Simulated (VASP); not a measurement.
A VASP calculation is set up with these files.

**INCAR**
```
SYSTEM = Tc
PREC = Accurate
ENCUT = 400
EDIFF = 1E-6
NELM = 25
ALGO = VeryFast
LREAL = .FALSE.
LASPH = .TRUE.
ISMEAR = 1
SIGMA = 0.1
GGA = PE
LMAXMIX = 4
LWAVE = .FALSE.
LCHARG = .FALSE.
ISIF = 2
HFSCREEN = 0.2
AEXX = 0.25
LHFCALC = .TRUE.
PRECFOCK = Fast
ISYM = 3
```

POSCAR:
```
Tc
1
    1.3974000000    -2.4203680000     0.0000000000
    1.3974000000     2.4203680000     0.0000000000
    0.0000000000     0.0000000000     4.4778000000
Tc
2
Direct
  0.3333330000   0.6666670000   0.2500000000
  0.6666670000   0.3333330000   0.7500000000
```

**KPOINTS**
```
Automatic mesh
0
Gamma
2 2 2
0 0 0
```

POTCAR, in this order: Tc_pv (PBE.64 set). Program: vasp_std.

Output of the run:

File standard output:
```
 POSCAR found type information on POSCAR Tc
 POSCAR found :  1 types and       2 ions
 Reading from existing POTCAR
 Reading from existing POTCAR
 LDA part: xc-table for (Slater+PW92), standard interpolation
 POSCAR, INCAR and KPOINTS ok, starting setup
 WAVECAR not read
 entering main loop
       N       E                     dE             d eps       ncg     rms          rms(c)
RMM:   1    -0.114124370901E+04   -0.11412E+04   -0.11528E+04    68   0.117E+03
RMM:   2    -0.162090770617E+04   -0.47966E+03   -0.52576E+03    68   0.432E+02
RMM:   3    -0.157516055033E+04    0.45747E+02   -0.99378E+02    68   0.212E+02
RMM:   4    -0.157628655316E+04   -0.11260E+01   -0.78884E+01    68   0.697E+01
RMM:   5    -0.157773495204E+04   -0.14484E+01   -0.17631E+01    68   0.296E+01
RMM:   6    -0.157806322192E+04   -0.32827E+00   -0.79708E+00    68   0.162E+01
RMM:   7    -0.157815455177E+04   -0.91330E-01   -0.44151E+00    68   0.110E+01
RMM:   8    -0.157825384759E+04   -0.99296E-01   -0.30585E+00    68   0.769E+00
RMM:   9    -0.157842845060E+04   -0.17460E+00   -0.34591E+00   215   0.690E+00
RMM:  10    -0.157843989632E+04   -0.11446E-01   -0.10468E+00   228   0.354E+00
RMM:  11    -0.157846941469E+04   -0.29518E-01   -0.88882E-01   225   0.307E+00
RMM:  12    -0.157846882435E+04    0.59035E-03   -0.79693E-01   225   0.292E+00    0.138E+01
RMM:  13     0.998010357342E+02    0.16783E+04   -0.23402E+01   267   0.449E+01    0.271E+01
RMM:  14     0.993105379699E+02   -0.49050E+00   -0.55667E+00   244   0.208E+01    0.574E+00
RMM:  15     0.100798699102E+03    0.14882E+01   -0.59115E-01   200   0.434E+00    0.219E+00
RMM:  16     0.100943040269E+03    0.14434E+00   -0.56455E-01   211   0.308E+00    0.115E+00
RMM:  17     0.100962721451E+03    0.19681E-01   -0.60814E-01   224   0.273E+00    0.616E-01
RMM:  18     0.100974355859E+03    0.11634E-01   -0.58887E-01   226   0.280E+00    0.466E-01
RMM:  19     0.100976751586E+03    0.23957E-02   -0.59986E-01   226   0.303E+00    0.555E-01
RMM:  20     0.100979947333E+03    0.31957E-02   -0.65185E-01   227   0.344E+00    0.647E-01
RMM:  21     0.100980706070E+03    0.75874E-03   -0.65914E-01   228   0.344E+00    0.562E-01
RMM:  22     0.100986298210E+03    0.55921E-02   -0.64532E-01   226   0.335E+00    0.542E-01
RMM:  23     0.100978209629E+03   -0.80886E-02   -0.68282E-01   227   0.335E+00    0.574E-01
RMM:  24     0.100986543341E+03    0.83337E-02   -0.65822E-01   226   0.340E+00    0.572E-01
RMM:  25     0.100977305183E+03   -0.92382E-02   -0.70769E-01   227   0.338E+00

 -----------------------------------------------------------------------------
|                                                                             |
|           W    W    AA    RRRRR   N    N  II  N    N   GGGG   !!!           |
|           W    W   A  A   R    R  NN   N  II  NN   N  G    G  !!!           |
|           W    W  A    A  R    R  N N  N  II  N N  N  G       !!!           |
|           W WW W  AAAAAA  RRRRR   N  N N  II  N  N N  G  GGG   !            |
|           WW  WW  A    A  R   R   N   NN  II  N   NN  G    G                |
|           W    W  A    A  R    R  N    N  II  N    N   GGGG   !!!           |
|                                                                             |
|     The electronic self-consistency was not achieved in the given           |
|     number of steps (NELM). The forces and other quantities evaluated       |
|     might not be reliable so examine the results carefully. If you find     |
|     spurious results, we suggest increasing NELM, if you were close to      |
|     convergence or switching to a different ALGO or adjusting the           |
|     density mixing parameters otherwise.                                    |
|                                                                             |
 -----------------------------------------------------------------------------

   1 F= 0.10097731E+03 E0= 0.10097615E+03  d E =0.347669E-02
```

File OUTCAR:
```
------------------------ aborting loop EDIFF was not reached (unconverged)  ----------------------------
  FORCE on cell =-STRESS in cart. coord.  units (eV):
  Direction    XX          YY          ZZ          XY          YZ          ZX
  --------------------------------------------------------------------------------------
  Total     -128.2492600   -128.2492814   -125.9706403      0.0000000     -0.0000000      0.0000000
  in kB    -6783.7310501  -6783.7321797  -6663.2037016      0.0000000     -0.0000000      0.0000000
  external PRESSURE =   -6743.5556438 kB  Pullay stress =       0.0000000 kB
  volume of cell :       30.29
      direct lattice vectors                 reciprocal lattice vectors
     1.397400000 -2.420368000  0.000000000     0.357807357 -0.206580156  0.000000000
     1.397400000  2.420368000  0.000000000     0.357807357  0.206580156  0.000000000
     0.000000000  0.000000000  4.477800000     0.000000000  0.000000000  0.223323954
 POSITION                                       TOTAL-FORCE (eV/Angst)
 -----------------------------------------------------------------------------------
      1.39740      0.80679      1.11945        -0.000000     -0.000000      0.000000
      1.39740     -0.80679      3.35835         0.000000      0.000000      0.000000
 -----------------------------------------------------------------------------------
    total drift:                               -0.014824     -0.018872     -0.003949
  FREE ENERGIE OF THE ION-ELECTRON SYSTEM (eV)
  ---------------------------------------------------
  free  energy   TOTEN  =       100.9773051832 eV

  energy  without entropy=      100.9738284981  energy(sigma->0) =      100.97614629

  exchange ACFDT corr.  =         0.00025160  see jH, gK, PRB 81, 115126
```
(Selected blocks of OUTCAR.)

From input and log, find the fault in this run and mend it.

The cause: a hybrid functional was run with ALGO = VeryFast. The run did not converge; its last values are not results. Against the sound run, the energy per atom (σ→0) rises by 62.938 eV/atom; the pressure falls by 639.84 GPa. To mend it, set ALGO = Normal and raise NELM to 100: the mended run takes 26 steps, just over the old limit of 25.

The mended run (HSE06 screened hybrid, plane waves, VASP's PBE PAW potentials (set 64)) converges, and its OSZICAR ends with
```
   1 F= -.24898684E+02 E0= -.24900353E+02  d E =0.500707E-02
```

The compound is Tc in the hcp structure. The cell was not relaxed at this level, and the 2×2×2 mesh is too coarse for a metal, so the mended energy is converged in the self-consistency cycle but not in k-points.
